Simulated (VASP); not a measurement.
OSZICAR of a VASP run on CuI:

**OSZICAR**
```
       N       E                     dE             d eps       ncg     rms          rms(c)
DAV:   1    -0.442344359339E+02   -0.44234E+02   -0.29655E-04  2642   0.340E-01    0.337E-02
DAV:   2    -0.442344105985E+02    0.25335E-04   -0.28840E-04  2284   0.359E-01    0.198E-02
DAV:   3    -0.442344042845E+02    0.63140E-05   -0.44724E-05  2160   0.128E-01    0.140E-02
DAV:   4    -0.442344029415E+02    0.13429E-05   -0.78027E-06  2112   0.588E-02    0.980E-03
DAV:   5    -0.442344015116E+02    0.14299E-05   -0.35461E-06  1538   0.241E-02    0.536E-03
DAV:   6    -0.442344015705E+02   -0.58844E-07   -0.71693E-06  1752   0.183E-02
   1 F= -.44234402E+02 E0= -.44234402E+02  d E =-.550570E-11
```

Q: Which electronic solver shows in the log?

A: It is blocked Davidson (ALGO = Normal, or the opening steps of other solvers). The INCAR had ALGO = Normal.

Q: Can the final energy be trusted as converged?

A: The calculation finished and met its thresholds. It stopped with EDIFF = 1E-6, NELM = 100 (PBE GGA, plane waves, VASP's PBE PAW potentials (set 64)).

The cell is a thin slab with vacuum, built from CuI (zinc blende): (110) face.
